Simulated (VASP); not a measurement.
These are PBE GGA, VASP's PBE PAW potentials (set 64) (plane waves; VASP) values and carry that method's errors.

VASP input:

**KPOINTS**
```
Automatic mesh
0
Gamma
16 16 16
0 0 0
```

INCAR:
```
SYSTEM = Ni
PREC = Accurate; ENCUT = 480; LREAL = F
LASPH = T
EDIFF = 1E-7; NELM = 100; ALGO = Normal
LMAXMIX = 4
ISMEAR = 1; SIGMA = 0.1
GGA = PE
ISPIN = 2; MAGMOM = 0.6
ISIF = 2
LWAVE = F; LCHARG = F; LORBIT = 10
```

### POSCAR
```
Ni
3.5126730
 -0.0012500000   0.4999999929   0.4999999929
  0.4987499929   0.0000000000   0.4987499929
  0.4999999929   0.4999999929  -0.0012500000
Ni
1
Cart
  0.0000000000   0.0000000000   0.0000000000
```

POTCAR, in this order: Ni (PBE.64 set). Program: vasp_std.

Output of the run:

### OSZICAR
```
       N       E                     dE             d eps       ncg     rms          rms(c)
DAV:   1     0.211219473837E+02    0.21122E+02   -0.46226E+03 23076   0.134E+03
DAV:   2    -0.611543201882E+01   -0.27237E+02   -0.26206E+02 22549   0.160E+02
DAV:   3    -0.648973596938E+01   -0.37430E+00   -0.37307E+00 25507   0.251E+01
DAV:   4    -0.649319614361E+01   -0.34602E-02   -0.34597E-02 25316   0.209E+00
DAV:   5    -0.649328335892E+01   -0.87215E-04   -0.87214E-04 25242   0.286E-01    0.995E+00
DAV:   6    -0.581517177027E+01    0.67811E+00   -0.16991E+01 23465   0.668E+01    0.594E+00
DAV:   7    -0.548884704302E+01    0.32632E+00   -0.28460E+00 23619   0.257E+01    0.192E+00
DAV:   8    -0.547317732453E+01    0.15670E-01   -0.21304E-02 32002   0.170E+00    0.930E-01
DAV:   9    -0.547086856477E+01    0.23088E-02   -0.17055E-03 33126   0.413E-01    0.251E-01
DAV:  10    -0.547034466138E+01    0.52390E-03   -0.69780E-04 29355   0.227E-01    0.338E-02
DAV:  11    -0.547034850892E+01   -0.38475E-05   -0.23568E-05 29096   0.583E-02    0.317E-02
DAV:  12    -0.547034929680E+01   -0.78788E-06   -0.93490E-07 27022   0.125E-02    0.848E-03
DAV:  13    -0.547034934756E+01   -0.50755E-07   -0.34035E-07 20807   0.670E-03
   1 F= -.54703493E+01 E0= -.54704991E+01  d E =0.449235E-03  mag=     0.5934
```

**OUTCAR**
```
------------------------ aborting loop because EDIFF is reached ----------------------------------------
  FORCE on cell =-STRESS in cart. coord.  units (eV):
  Direction    XX          YY          ZZ          XY          YZ          ZX
  --------------------------------------------------------------------------------------
  Total        0.0376335      0.0367318      0.0376335      0.0000000      0.0000000      0.0443573
  in kB        5.5646084      5.4312747      5.5646084      0.0000000      0.0000000      6.5588151
  external PRESSURE =       5.5201639 kB  Pullay stress =       0.0000000 kB
  volume of cell :       10.84
      direct lattice vectors                 reciprocal lattice vectors
    -0.004390841  1.756336475  1.756336475    -0.283973558  0.284683492  0.283973558
     1.751945634  0.000000000  1.751945634     0.285396984 -0.284683492  0.285396984
     1.756336475  1.756336475 -0.004390841     0.283973558  0.284683492 -0.283973558
 POSITION                                       TOTAL-FORCE (eV/Angst)
 -----------------------------------------------------------------------------------
      0.00000      0.00000      0.00000         0.000000     -0.000000     -0.000000
 -----------------------------------------------------------------------------------
    total drift:                                0.000000     -0.000000      0.000000
  FREE ENERGIE OF THE ION-ELECTRON SYSTEM (eV)
  ---------------------------------------------------
  free  energy   TOTEN  =        -5.4703493476 eV

  energy  without entropy=       -5.4707985821  energy(sigma->0) =       -5.47049909

 total charge

# of ion       s       p       d       tot
------------------------------------------
    1        0.498   0.501   8.318   9.317

 magnetization (x)

# of ion       s       p       d       tot
------------------------------------------
    1       -0.007  -0.025   0.637   0.605
```
(Selected blocks of OUTCAR.)

The compound is Ni in the fcc structure. This cell was strained or had an atom moved on purpose.
